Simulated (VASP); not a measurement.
# A VASP study of MnS (Alabandite) (PBEsol + D3(BJ) + U): structure first, properties next, part 4 of 12

What structure does MnS (Alabandite) take at this level, and what are its properties? The start is a cell from a database of measured crystal structures.

VASP 6.6.1, plane waves and PAW; the level of theory is named at each step.

So far, gap on the k-mesh (eV): step 2 (magnetic order: ferromagnetic) 0.269; step 3 (magnetic order: antiferromagnetic, q = (0, 0, 1/2)) 2.00.

## Step 6: Relaxing cell and atoms (PBEsol + D3(BJ) + U)

This step: PBEsol with D3(BJ), DFT+U (Mn d 3 eV), spin-polarised from an antiferromagnetic start; plane waves and PAW (Mn_pv, S) (VASP 6.6.1).

Properties are meant for the cell that this level of theory prefers, so cell and atoms are relaxed first (ISIF = 3) until forces and stress are small; EDIFFG sets the threshold.

File INCAR:

```
SYSTEM = MnS
PREC = Accurate
ENCUT = 400
EDIFF = 1E-06
NELM = 100
ISMEAR = 0
SIGMA = 0.05
LREAL = .FALSE.
ALGO = Normal
GGA = PS
IVDW = 12
NBANDS = 27
ISPIN = 2
MAGMOM = 4.45 -4.45 0 0
LDAU = .TRUE.
LDAUTYPE = 2
LDAUL = 2 -1
LDAUU = 3 0
LDAUJ = 0 0
LDAUPRINT = 1
LASPH = .TRUE.
LMAXMIX = 4
LORBIT = 11
LWAVE = .FALSE.
LCHARG = .FALSE.
KPAR = 4
IBRION = 2
NSW = 60
ISIF = 3
EDIFFG = -0.01
```

File POSCAR:

```
MnS
1.0
    0.0000000000      2.6118000000      2.6118000000
    2.6118000000      0.0000000000      2.6118000000
    5.2236000000      5.2236000000      0.0000000000
Mn S
2 2
Direct
    0.0000000000      0.0000000000      0.0000000000
    0.0000000000      0.0000000000      0.5000000000
    0.5000000000      0.5000000000      0.2500000000
    0.5000000000      0.5000000000      0.7500000000
```

File KPOINTS:

```
Automatic mesh
0
Gamma
9 9 9
0 0 0
```

PAW data sets: Mn_pv and S (PBE family, release 64).

On the command line:

```sh
$ mpirun -np 4 vasp_std
```

Output:

```text
[... set-up lines as in an earlier step ...]
 entering main loop
       N       E                     dE             d eps       ncg     rms          rms(c)
DAV:   1     0.330988753240E+03    0.33099E+03   -0.18484E+04 10236   0.126E+03
DAV:   2    -0.242936985493E+01   -0.33342E+03   -0.32186E+03  9286   0.375E+02
DAV:   3    -0.274934663499E+02   -0.25064E+02   -0.24673E+02 11042   0.106E+02
DAV:   4    -0.281702277982E+02   -0.67676E+00   -0.67490E+00 10656   0.175E+01
DAV:   5    -0.281821647886E+02   -0.11937E-01   -0.11934E-01 10926   0.265E+00    0.149E+01
DAV:   6    -0.273457884756E+02    0.83638E+00   -0.17782E+01 10142   0.420E+01    0.151E+01
DAV:   7    -0.280123357001E+02   -0.66655E+00   -0.23575E+00  9570   0.120E+01    0.879E+00
DAV:   8    -0.280087559839E+02    0.35797E-02   -0.26140E-01 10517   0.450E+00    0.473E+00
DAV:   9    -0.280159238190E+02   -0.71678E-02   -0.39640E-02  9944   0.181E+00    0.522E-01
DAV:  10    -0.280216458831E+02   -0.57221E-02   -0.73548E-03 11255   0.123E+00    0.293E-01
DAV:  11    -0.280218856200E+02   -0.23974E-03   -0.15984E-03 11275   0.245E-01    0.172E-01
DAV:  12    -0.280220078036E+02   -0.12218E-03   -0.17713E-04 10430   0.103E-01    0.544E-02
DAV:  13    -0.280220194265E+02   -0.11623E-04   -0.10852E-05  9897   0.327E-02    0.178E-02
DAV:  14    -0.280220211328E+02   -0.17063E-05   -0.19464E-06  7676   0.102E-02    0.657E-03
DAV:  15    -0.280220214005E+02   -0.26774E-06   -0.29971E-06  9226   0.963E-03
   1 F= -.29427077E+02 E0= -.29427077E+02  d E =-.294271E+02  mag=    -0.0000
 curvature:   0.00 expect dE= 0.000E+00 dE for cont linesearch  0.000E+00
 trial: gam= 0.00000 g(F)=  0.477E-60 g(S)=  0.326E+00 ort = 0.000E+00 (trialstep = 0.100E+01)
 search vector abs. value=  0.326E+00
 bond charge predicted
       N       E                     dE             d eps       ncg     rms          rms(c)
DAV:   1    -0.338409297271E+02   -0.58189E+01   -0.10483E+02 10125   0.121E+02    0.229E+01
DAV:   2    -0.277555039662E+02    0.60854E+01   -0.23987E+01  9882   0.562E+01    0.162E+01
DAV:   3    -0.281369897287E+02   -0.38149E+00   -0.16031E+00  9813   0.975E+00    0.422E+00
DAV:   4    -0.280049049301E+02    0.13208E+00   -0.36793E-01 11129   0.402E+00    0.254E+00
DAV:   5    -0.279791353191E+02    0.25770E-01   -0.61042E-02  9924   0.224E+00    0.177E+00
DAV:   6    -0.279710736864E+02    0.80616E-02   -0.11001E-02 10982   0.781E-01    0.697E-01
DAV:   7    -0.279720794752E+02   -0.10058E-02   -0.30155E-03  9813   0.466E-01    0.199E-01
DAV:   8    -0.279720136746E+02    0.65801E-04   -0.56657E-04 10826   0.125E-01    0.842E-02
DAV:   9    -0.279720171791E+02   -0.35045E-05   -0.59028E-05 10081   0.563E-02    0.415E-02
DAV:  10    -0.279720237085E+02   -0.65295E-05   -0.10481E-05  9705   0.277E-02    0.904E-03
DAV:  11    -0.279720243115E+02   -0.60299E-06   -0.48297E-07  5666   0.687E-03
   2 F= -.29546823E+02 E0= -.29546823E+02  d E =-.119747E+00  mag=     0.0000
[...]
3 F= -.29559219E+02 E0= -.29559219E+02  d E =-.132143E+00  mag=    -0.0000
[...]
4 F= -.29559165E+02 E0= -.29559165E+02  d E =-.132089E+00  mag=     0.0000
[...]
5 F= -.29559431E+02 E0= -.29559431E+02  d E =-.265209E-03  mag=    -0.0000
[...]
6 F= -.29559583E+02 E0= -.29559583E+02  d E =-.417416E-03  mag=    -0.0000
[...]
7 F= -.29559595E+02 E0= -.29559595E+02  d E =-.122566E-04  mag=    -0.0000
 trial-energy change:   -0.000012  1 .order   -0.000021   -0.000192    0.000150
 step:   0.6712(harm=  0.7200)  dis= 0.00000  next Energy=   -29.559632 (dE=-0.491E-04)
 bond charge predicted
       N       E                     dE             d eps       ncg     rms          rms(c)
DAV:   1    -0.280263381963E+02   -0.32676E-02   -0.18469E-02  9964   0.168E+00    0.310E-01
DAV:   2    -0.280253863470E+02    0.95185E-03   -0.33188E-03  9978   0.815E-01    0.274E-01
DAV:   3    -0.280254184607E+02   -0.32114E-04   -0.16907E-04 10058   0.917E-02    0.648E-02
DAV:   4    -0.280253896553E+02    0.28805E-04   -0.58622E-05 10575   0.483E-02    0.363E-02
DAV:   5    -0.280253820507E+02    0.76046E-05   -0.19564E-05  9813   0.332E-02    0.229E-02
DAV:   6    -0.280253808908E+02    0.11600E-05   -0.20389E-06  7001   0.124E-02    0.863E-03
DAV:   7    -0.280253806673E+02    0.22350E-06   -0.99518E-07  4939   0.104E-02
   8 F= -.29559633E+02 E0= -.29559633E+02  d E =-.498854E-04  mag=     0.0000
 curvature:  -0.37 expect dE=-0.276E-05 dE for cont linesearch -0.181E-05
 trial: gam= 0.00000 g(F)=  0.234E-58 g(S)=  0.748E-05 ort =-0.276E-04 (trialstep = 0.116E+01)
 search vector abs. value=  0.748E-05
 reached required accuracy - stopping structural energy minimisation
```

It took 4.5 min on 4 MPI ranks of Intel Xeon Platinum 8259CL at 2.50GHz (Skylake/Cascade Lake), shared host; peak memory 1.3 GiB.

OUTCAR, selected parts (step 6):

```text
   k-points           NKPTS =     85   k-points in BZ     NKDIM =     85   number of bands    NBANDS=     27

   NELECT =      38.0000    total number of electrons

 Edisp (eV)   -1.53652

atom =   1  type =  1  l = 2

 onsite density matrix

spin component  1

  0.9225 -0.0001 -0.0017 -0.0001  0.0000
 -0.0001  0.9225 -0.0009  0.0001  0.0015
 -0.0017 -0.0009  0.9453 -0.0009  0.0000
 -0.0001  0.0001 -0.0009  0.9225 -0.0015
  0.0000  0.0015  0.0000 -0.0015  0.9453

spin component  2

  0.0229 -0.0001  0.0015 -0.0001 -0.0000
 -0.0001  0.0229  0.0008  0.0001 -0.0013
  0.0015  0.0008  0.1198  0.0008  0.0000
 -0.0001  0.0001  0.0008  0.0229  0.0013
 -0.0000 -0.0013  0.0000  0.0013  0.1198

 occupancies and eigenvectors

  o =  0.0227  v =  0.0000  0.0000  0.0000  0.0000  0.0000  0.3266  0.8112 -0.0078 -0.4846  0.0178      0.0000  0.0000  0.0000  0.0000  0.0000  0.0000  0.0000  0.0000  0.0000  0.0000
  o =  0.0227  v =  0.0000  0.0000  0.0000  0.0000  0.0000 -0.7482 -0.0912  0.0178 -0.6569  0.0078      0.0000  0.0000  0.0000  0.0000  0.0000  0.0000  0.0000  0.0000  0.0000  0.0000
  o =  0.0231  v =  0.0000  0.0000  0.0000  0.0000  0.0000  0.5774 -0.5774 -0.0000 -0.5774  0.0000      0.0000  0.0000  0.0000  0.0000  0.0000  0.0000  0.0000  0.0000  0.0000  0.0000
  o =  0.1198  v =  0.0000  0.0000  0.0000  0.0000  0.0000  0.0007  0.0141  0.0448 -0.0134 -0.9988      0.0000  0.0000  0.0000  0.0000  0.0000  0.0000  0.0000  0.0000  0.0000  0.0000
  o =  0.1198  v =  0.0000  0.0000  0.0000  0.0000  0.0000 -0.0158 -0.0073 -0.9988 -0.0085 -0.0448      0.0000  0.0000  0.0000  0.0000  0.0000  0.0000  0.0000  0.0000  0.0000  0.0000
  o =  0.9221  v =  0.6941 -0.0196  0.0786  0.7137  0.0479  0.0000  0.0000  0.0000  0.0000  0.0000      0.0000  0.0000  0.0000  0.0000  0.0000  0.0000  0.0000  0.0000  0.0000  0.0000
  o =  0.9221  v =  0.4233  0.8128  0.0479 -0.3895 -0.0786  0.0000  0.0000  0.0000  0.0000  0.0000      0.0000  0.0000  0.0000  0.0000  0.0000  0.0000  0.0000  0.0000  0.0000  0.0000
  o =  0.9228  v =  0.5774 -0.5774 -0.0000 -0.5774  0.0000  0.0000  0.0000  0.0000  0.0000  0.0000      0.0000  0.0000  0.0000  0.0000  0.0000  0.0000  0.0000  0.0000  0.0000  0.0000
  o =  0.9455  v =  0.0000  0.0651  0.0000 -0.0651  0.9958  0.0000  0.0000  0.0000  0.0000  0.0000      0.0000  0.0000  0.0000  0.0000  0.0000  0.0000  0.0000  0.0000  0.0000  0.0000
  o =  0.9455  v = -0.0751 -0.0376  0.9958 -0.0376 -0.0000  0.0000  0.0000  0.0000  0.0000  0.0000      0.0000  0.0000  0.0000  0.0000  0.0000  0.0000  0.0000  0.0000  0.0000  0.0000

atom =   2  type =  1  l = 2

 onsite density matrix

spin component  1

  0.0229 -0.0001  0.0015 -0.0001  0.0000
 -0.0001  0.0229  0.0008  0.0001 -0.0013
  0.0015  0.0008  0.1198  0.0008 -0.0000
 -0.0001  0.0001  0.0008  0.0229  0.0013
  0.0000 -0.0013 -0.0000  0.0013  0.1198

spin component  2

 occupancies and eigenvectors

  o =  0.0227  v = -0.5932 -0.7823  0.0141  0.1890 -0.0133  0.0000  0.0000  0.0000  0.0000  0.0000      0.0000  0.0000  0.0000  0.0000  0.0000  0.0000  0.0000  0.0000  0.0000  0.0000
  o =  0.0227  v =  0.5608 -0.2334 -0.0133  0.7942 -0.0141  0.0000  0.0000  0.0000  0.0000  0.0000      0.0000  0.0000  0.0000  0.0000  0.0000  0.0000  0.0000  0.0000  0.0000  0.0000
  o =  0.0231  v = -0.5774  0.5774 -0.0000  0.5774 -0.0000  0.0000  0.0000  0.0000  0.0000  0.0000      0.0000  0.0000  0.0000  0.0000  0.0000  0.0000  0.0000  0.0000  0.0000  0.0000
  o =  0.1198  v = -0.0002  0.0136 -0.0133 -0.0138 -0.9997  0.0000  0.0000  0.0000  0.0000  0.0000      0.0000  0.0000  0.0000  0.0000  0.0000  0.0000  0.0000  0.0000  0.0000  0.0000
  o =  0.1198  v =  0.0159  0.0081  0.9997  0.0077 -0.0133  0.0000  0.0000  0.0000  0.0000  0.0000      0.0000  0.0000  0.0000  0.0000  0.0000  0.0000  0.0000  0.0000  0.0000  0.0000
  o =  0.9221  v =  0.0000  0.0000  0.0000  0.0000  0.0000  0.3208 -0.4866  0.0363  0.8074  0.0846      0.0000  0.0000  0.0000  0.0000  0.0000  0.0000  0.0000  0.0000  0.0000  0.0000
  o =  0.9221  v =  0.0000  0.0000  0.0000  0.0000  0.0000 -0.7471 -0.6514 -0.0846 -0.0957  0.0363      0.0000  0.0000  0.0000  0.0000  0.0000  0.0000  0.0000  0.0000  0.0000  0.0000
  o =  0.9228  v =  0.0000  0.0000  0.0000  0.0000  0.0000  0.5774 -0.5774 -0.0000 -0.5774  0.0000      0.0000  0.0000  0.0000  0.0000  0.0000  0.0000  0.0000  0.0000  0.0000  0.0000
  o =  0.9455  v =  0.0000  0.0000  0.0000  0.0000  0.0000 -0.0000  0.0651  0.0000 -0.0651  0.9958      0.0000  0.0000  0.0000  0.0000  0.0000  0.0000  0.0000  0.0000  0.0000  0.0000
  o =  0.9455  v =  0.0000  0.0000  0.0000  0.0000  0.0000 -0.0751 -0.0376  0.9958 -0.0376 -0.0000      0.0000  0.0000  0.0000  0.0000  0.0000  0.0000  0.0000  0.0000  0.0000  0.0000

 E-fermi :   6.9951

 spin component 1
 k-point     1 :       0.0000    0.0000    0.0000
  band No.  band energies     occupation
    ...
     15       5.6260      1.00000
     16       5.6260      1.00000
     17       5.7393      1.00000
     18       5.7393      1.00000
     19       5.8269      1.00000
     20       9.3315      0.00000
     21       9.3315      0.00000
     22       9.4418      0.00000
     23      10.1968      0.00000
     24      10.4101      0.00000
    ...

 k-point     2 :       0.1111    0.0000    0.0000
  band No.  band energies     occupation
    ...
     15       4.8064      1.00000
     16       5.0629      1.00000
     17       5.1288      1.00000
     18       6.1569      1.00000
     19       6.2450      1.00000
     20       9.1935      0.00000
     21       9.4756      0.00000
     22       9.4844      0.00000
     23      10.1798      0.00000
     24      10.2661      0.00000
    ...

 Edisp (eV)   -1.53425

  Total       0.01025     0.01025     0.01025     0.00713    -0.00713    -0.00713
  in kB       0.25096     0.25096     0.25096     0.17451    -0.17451    -0.17451
  external pressure =        0.25 kB  Pullay stress =        0.00 kB

 POSITION                                       TOTAL-FORCE (eV/Angst)
 -----------------------------------------------------------------------------------
      0.00000      0.00000      0.00000        -0.000000     -0.000000      0.000000
      2.53096      2.53096      0.01531         0.000000      0.000000     -0.000000
      2.53862      2.53862      2.55393        -0.000000     -0.000000     -0.000000
      5.06958      5.06958      2.56925        -0.000000      0.000000      0.000000
 -----------------------------------------------------------------------------------
    total drift:                                0.000000     -0.000000     -0.000000

  FREE ENERGIE OF THE ION-ELECTRON SYSTEM (eV)
  ---------------------------------------------------
  free  energy   TOTEN  =       -29.5596326452 eV

  energy  without entropy=      -29.5596326452  energy(sigma->0) =      -29.55963265

 reached required accuracy - stopping structural energy minimisation

 magnetization (x)
# of ion       s       p       d       tot
------------------------------------------
    1        0.020   0.020   4.341   4.380
    2       -0.020  -0.020  -4.341  -4.380
    3        0.000   0.000   0.000   0.000
    4        0.000   0.000   0.000   0.000
--------------------------------------------------
tot          0.000   0.000   0.000   0.000

[... 5 parts as in an earlier step ...]

[... 11 further parts left out ...]
```

The magnetic order is the lowest of the few collinear ones that converged above; longer or canted patterns were not tried. The cell is doubled for it, so bands and modes from the zone boundary of the chemical cell fold onto Γ and the labels are those of the larger cell. After so large a change of volume the plane waves of the start cell no longer fit, so the final stress carries a basis-set error. The run keeps the 12 symmetry operations of its start, so it cannot find a distortion of lower symmetry.

The steps of the relaxation:

```tsv
step	energy less that of the first step (eV)	largest force (eV/Å)	pressure (GPa)	volume (Å³)
1	0.0000	0.0000	-6.74	71.27
2	-0.1197	0.0000	2.55	63.81
3	-0.1321	0.0000	0.02	65.43
4	-0.1321	0.0000	-0.11	65.54
5	-0.1324	0.0000	-0.15	65.54
6	-0.1325	0.0000	-0.16	65.54
7	-0.1325	0.0000	0.12	65.35
8	-0.1326	0.0000	0.03	65.44
```

```tsv
cell as run	before	after	change
a (Å)	3.694	3.601	-2.5 %
b (Å)	3.694	3.601	-2.5 %
c (Å)	7.387	7.159	-3.1 %
α (°)	60.00	59.80	-0.3 %
β (°)	60.00	59.80	-0.3 %
volume (Å³/atom)	17.82	16.36	-8.2 %
```

The relaxed structure:

```
Mn S
1.0
     0.00000    2.54628    2.54628
     2.54628    0.00000    2.54628
     5.06193    5.06193    0.03063
Mn S
2 2
Direct
  0.00000 0.00000 0.00000
  0.00000 0.00000 0.50000
  0.50000 0.50000 0.25000
  0.50000 0.50000 0.75000
```

This step gave:

- irreducible k-points: 85
- symmetry operations: 12
- free energy (TOTEN): -29.56 eV
- Fermi energy: 6.995 eV
- pressure: 0.02510 GPa
- valence top at k: 0, 0, 0.4444
- conduction bottom at k: 0.4444, 0.4444, 0
- least direct gap at k: 0.4444, 0, 0
- SCF cycles over all ionic steps: 69
- gap on the k-mesh: 1.718 eV
- least direct gap on the k-mesh: 2.260 eV

Spin moment in the PAW sphere by atom:

```tsv
atom	spin moment in the PAW sphere (μB)
Mn1	4.38
Mn2	-4.38
S3	0.00
S4	0.00
```

It ends with forces that vanish by symmetry and a pressure of 0.03 GPa.

(Continued in part 5 of 12.)

[Lines on the potential files, build, host, timing and source positions are cut from VASP's logs without a mark.]

[Logs are printed without paths, hosts, clocks, repeated set-up lines and the standing remarks that a program may print on its own settings, such as how far it seeks lower states.]

[Hosts, paths, dates, database ids (printed as entryN), source tags and the programs' standing remarks are cut or masked in the printed files.]

[A measured line is paired with the nearest computed mode of its activity, which favours agreement.]

[In band tables of VASP the shares of atoms and orbitals are scaled to a sum of 1 inside the atoms' spheres.]
